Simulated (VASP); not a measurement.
# NaGeClF2 (P4/mmm) in VASP: single point with PBEsol

Aim: the single point of NaGeClF2 with PBEsol.

Everything below comes from runs of VASP 6.6.1. Logs are shortened: lines on timing, memory, paths and dates and some standing lists are left out, and cuts for length are marked.

### Step 1. The crystal as given

Symmetry: P4/mmm, No. 123, tetragonal system. The conventional cell has a = 4.247 Å, b = 4.247 Å, c = 5.471 Å, α = 90.00°, β = 90.00°, γ = 90.00°. Na (site symmetry 4/mmm) has 4 Cl at 3.00 Å as nearest neighbours. Around Ge (site symmetry 4/mmm) lie 4 F at 2.12 Å. Around F (site symmetry mmm) lie 2 Ge at 2.12 Å. Cl (site symmetry 4/mmm) has 2 Ge at 2.74 Å and 4 Na at 3.00 Å as nearest neighbours.

The cell was built by a generator and needn't be a form met in nature.

### Step 2. Single point, PBEsol

INCAR reads:

```
SYSTEM = NaGeClF2
PREC = Accurate ; ENCUT = 520
EDIFF = 1E-6 ; ISMEAR = -1
SIGMA = 0.02 ; LREAL = .FALSE.
LASPH = .TRUE. ; NELM = 100
ALGO = Normal ; ISIF = 2
LWAVE = .FALSE. ; LCHARG = .FALSE.
GGA = PS ; NBANDS = 29
```

KPOINTS reads:

```
Automatic mesh
0
G
  6 6 4
  0 0 0
```

POSCAR reads:

```
NaGeClF2
1.0
    4.2472200397      0.0000000000      0.0000000000
    0.0000000000      4.2472200397      0.0000000000
    0.0000000000      0.0000000000      5.4707564720
Na Ge F Cl
1 1 2 1
Direct
    0.0000000000      0.0000000000      0.0000000000
    0.5000000000      0.5000000000      0.5000000000
    0.0000000000      0.5000000000      0.5000000000
    0.5000000000      0.0000000000      0.5000000000
    0.5000000000      0.5000000000      0.0000000000
```

Potentials or basis: VASP PAW PBE potentials, release 64 (Na_pv, Ge_d, F, Cl).

On the command line:

```bash
cat potpaw_PBE.64/Na_pv/POTCAR potpaw_PBE.64/Ge_d/POTCAR potpaw_PBE.64/F/POTCAR potpaw_PBE.64/Cl/POTCAR > POTCAR
mpirun -np 1 vasp_std > vasp.out
```

OUTCAR:

```text
SYSTEM = NaGeClF2
   PREC = Accurate
   ENCUT = 520
   EDIFF = 1E-6
   ISMEAR = -1
   LREAL = .FALSE.
   LASPH = .TRUE.
   NELM = 100
   ISIF = 2
   GGA = PS

 ion  position               nearest neighbor table
   1  0.000  0.000  0.000-
   2  0.500  0.500  0.500-   3 2.12   4 2.12   4 2.12   3 2.12   5 2.74   5 2.74
   3  0.000  0.500  0.500-   2 2.12   2 2.12
   4  0.500  0.000  0.500-   2 2.12   2 2.12
   5  0.500  0.500  0.000-   2 2.74   2 2.74

  LATTYP: Found a simple tetragonal cell.
 ALAT       =     4.2472200397
 C/A-ratio  =     1.2880793603

  Lattice vectors:

 A1 = (   4.2472200397,   0.0000000000,   0.0000000000)
 A2 = (   0.0000000000,   4.2472200397,   0.0000000000)
 A3 = (   0.0000000000,   0.0000000000,   5.4707564720)

Analysis of symmetry for initial positions (statically):
=====================================================================
 Subroutine PRICEL returns:
 Original cell was already a primitive cell.

 Routine SETGRP: Setting up the symmetry group for a
 simple tetragonal supercell.

 Subroutine GETGRP returns: Found 16 space group operations
 (whereof 16 operations were pure point group operations)
 out of a pool of 16 trial point group operations.

The static configuration has the point symmetry D_4h.

Analysis of symmetry for dynamics (positions and initial velocities):
=====================================================================
 Subroutine PRICEL returns:
 Original cell was already a primitive cell.

 Routine SETGRP: Setting up the symmetry group for a
 simple tetragonal supercell.

 Subroutine GETGRP returns: Found 16 space group operations
 (whereof 16 operations were pure point group operations)
 out of a pool of 16 trial point group operations.

The dynamic configuration has the point symmetry D_4h.

 Subroutine INISYM returns: Found 16 space group operations
 (whereof 16 operations are pure point group operations),
 and found     1 'primitive' translations

----------------------------------------------------------------------------------------

                                     Primitive cell

  volume of cell :      98.6863

  direct lattice vectors                    reciprocal lattice vectors
     4.247220040  0.000000000  0.000000000     0.235448126  0.000000000  0.000000000
     0.000000000  4.247220040  0.000000000     0.000000000  0.235448126  0.000000000
[... 85 lines left out ...]
   ISPIN  =      1    spin polarized calculation?
   LNONCOLLINEAR =      F non collinear calculations
   LSORBIT =      F    spin-orbit coupling
   LASPH  =      T    aspherical Exc in radial PAW
   ENCUT  =  520.0 eV  38.22 Ry    6.18 a.u.   7.90  7.90 10.17*2*pi/ulx,y,z
   NELM   =    100;   NELMIN=  2; NELMDL= -5     # of ELM steps
   EDIFF  = 0.1E-05   stopping-criterion for ELM
   LREAL  =      F    real-space projection
   EDIFFG = 0.1E-04   stopping-criterion for IOM
   NSW    =      0    number of steps for IOM
   IBRION =     -1    ionic relax: 0-MD 1-quasi-New 2-CG
   NFREE  =      0    steps in history (QN), initial steepest desc. (CG)
   ISIF   =      2    stress and relaxation
   ISYM   =      2    0-nonsym 1-usesym 2-fastsym
   POTIM  = 0.5000    time-step for ionic-motion
   TEBEG  =    0.0;   TEEND  =   0.0 temperature during run
   PSTRESS=    0.0 pullay stress
   NELECT =      42.0000    total number of electrons
   NUPDOWN=      -1.0000    fix difference up-down
   EMIN   =  10.00;   EMAX   =-10.00  energy-range for DOS
   EFERMI =   0.00;   METHOD = LEGACY
   ISMEAR =    -1;   SIGMA  =   0.02  broadening in eV -4-tet -1-fermi 0-gaus
   EFERMI_NEDOS =   21; number of points for ismear=-14 and -15
   IALGO  =     38    algorithm
   IMIX   =      4    mixing-type and parameters
     AMIX     =   0.40;   BMIX     =  1.00
     AMIX_MAG =   1.60;   BMIX_MAG =  1.00
  volume/ion in A,a.u.               =      19.74       133.19
  Fermi-wavevector in a.u.,A,eV,Ry     =   1.231418  2.327043 20.631755  1.516391
  Thomas-Fermi vector in A             =   2.366229
   LORBIT       =      0    0 simple, 1 ext, 2 COOP (PROOUT), +10 PAW based schemes
   GGA     = PS    functional components
   LHFCALC =     F    Hartree Fock is set to
   AEXX    =    0.0000 exact exchange contribution
   IVDW    =     0    specifies the selected vdW correction
   LEPSILON=     F    determine dielectric tensor
   LRPA    =     F    only Hartree local field effects (RPA)
 non-spin polarized calculation
  energy-cutoff  :      520.00
  volume of cell :       98.69
 maximum number of plane-waves:      2675
 NGX is ok and might be reduce to    32
   NGX = 15   NGY = 15   NGZ = 21

 number of electron      41.9999985 magnetization

 Free energy of the ion-electron system (eV)
  ---------------------------------------------------
  ext. energy  EPLUGINS =         0.00000000
  ---------------------------------------------------
  free energy    TOTEN  =       -21.24655132 eV

  energy without entropy =      -21.24655123  energy(sigma->0) =      -21.24655127

 E-fermi :   3.1019     XC(G=0):  -8.4367

 val. band max:        2.8786653220   @ k =   0.5000   0.5000   0.5000
 cond. band min:       3.3252378510   @ k =   0.5000   0.5000   0.5000
 fundamental gap:      0.4465725290
 Fermi energy:         3.1018861112

 k-point     1 :       0.0000    0.0000    0.0000
  band No.  band energies     occupation
      1     -22.8146      2.00000
      2     -22.6864      2.00000
      3     -22.6507      2.00000
      4     -22.6347      2.00000
      5     -22.6347      2.00000
      6     -22.5393      2.00000
[... 757 lines left out ...]
     28       9.5457      0.00000
     29      11.1884      0.00000

 [... further k-points ...]
[... 5 lines left out ...]
  --------------------------------------------------------------------------------------
  -------------------------------------------------------------------------------------
  Total        0.0291563      0.0291563      0.0613648      0.0000000     -0.0000000      0.0000000
  in kB        0.4733536      0.4733536      0.9962612      0.0000000     -0.0000000      0.0000000
  external PRESSURE =       0.6476561 kB  Pullay stress =       0.0000000 kB

 VOLUME and BASIS-vectors are now :
 -----------------------------------------------------------------------------
  energy-cutoff  :      520.00
  volume of cell :       98.69
      direct lattice vectors                 reciprocal lattice vectors
     4.247220040  0.000000000  0.000000000     0.235448126  0.000000000  0.000000000
     0.000000000  4.247220040  0.000000000     0.000000000  0.235448126  0.000000000
     0.000000000  0.000000000  5.470756472     0.000000000  0.000000000  0.182790078

 POSITION                                       TOTAL-FORCE (eV/Angst)
 -----------------------------------------------------------------------------------
      0.00000      0.00000      0.00000         0.000000      0.000000      0.000000
      2.12361      2.12361      2.73538         0.000000      0.000000      0.000000
      0.00000      2.12361      2.73538         0.000000      0.000000      0.000000
      2.12361      0.00000      2.73538         0.000000      0.000000      0.000000
      2.12361      2.12361      0.00000         0.000000      0.000000      0.000000
 -----------------------------------------------------------------------------------
    total drift:                                0.000000     -0.000000     -0.000000

  FREE ENERGIE OF THE ION-ELECTRON SYSTEM (eV)
  ---------------------------------------------------
  free  energy   TOTEN  =       -21.2465513231 eV

  energy  without entropy=      -21.2465512268  energy(sigma->0) =      -21.24655127
```

OSZICAR:

```text
N       E                     dE             d eps       ncg     rms          rms(c)
DAV:   1     0.459781573358E+03    0.45978E+03   -0.20781E+04  2134   0.245E+03
DAV:   2     0.495207094162E+02   -0.41026E+03   -0.38927E+03  1920   0.720E+02
DAV:   3    -0.190719619555E+02   -0.68593E+02   -0.67707E+02  2051   0.182E+02
DAV:   4    -0.227312105786E+02   -0.36592E+01   -0.36522E+01  2022   0.493E+01
DAV:   5    -0.228202256264E+02   -0.89015E-01   -0.89004E-01  2071   0.763E+00    0.753E+00
DAV:   6    -0.212983690694E+02    0.15219E+01   -0.51584E+00  2173   0.234E+01    0.328E+00
DAV:   7    -0.212696469393E+02    0.28722E-01   -0.37585E-01  2110   0.366E+00    0.199E+00
DAV:   8    -0.212486017688E+02    0.21045E-01   -0.10647E-01  2175   0.282E+00    0.440E-01
DAV:   9    -0.212461443899E+02    0.24574E-02   -0.18007E-02  2422   0.160E+00    0.167E-01
DAV:  10    -0.212465266028E+02   -0.38221E-03   -0.38255E-03  1932   0.526E-01    0.105E-01
DAV:  11    -0.212465376521E+02   -0.11049E-04   -0.37665E-04  2172   0.235E-01    0.520E-02
DAV:  12    -0.212465488261E+02   -0.11174E-04   -0.20188E-04  2176   0.279E-01    0.121E-02
DAV:  13    -0.212465509460E+02   -0.21199E-05   -0.27792E-05  2246   0.373E-02    0.601E-03
DAV:  14    -0.212465513231E+02   -0.37709E-06   -0.20314E-06  1590   0.208E-02
   1 F= -.21246551E+02 E0= -.21246551E+02  d E =-.962653E-07
```

stdout:

```text
POSCAR found type information on POSCAR NaGeF Cl
 POSCAR found :  4 types and       5 ions
 scaLAPACK will be used
 -----------------------------------------------------------------------------
|                                                                             |
|                                                                             |
|     You enforced a specific xc type in the INCAR file but a different       |
|     I HOPE YOU KNOW WHAT YOU ARE DOING!                                     |
|                                                                             |
 -----------------------------------------------------------------------------

 LDA part: xc-table for (Slater+PW92), standard interpolation
 POSCAR, INCAR and KPOINTS ok, starting setup
 FFT: planning ... GRIDC
 FFT: planning ... GRID_SOFT
 FFT: planning ... GRID
 WAVECAR not read
 entering main loop
```

Run time: 52 s. Hardware: 1 thread of Intel Xeon Platinum 8259CL at 2.50GHz (Skylake/Cascade Lake), shared host; peak memory 0.25 GiB.

Results:

- Free energy: -21.2466 eV
- Pressure: 0.1 GPa
- Band gap on the k mesh: 0.45 eV, direct

Caveat: the PAW data sets were made with another functional, which shifts forces and pressure a little.
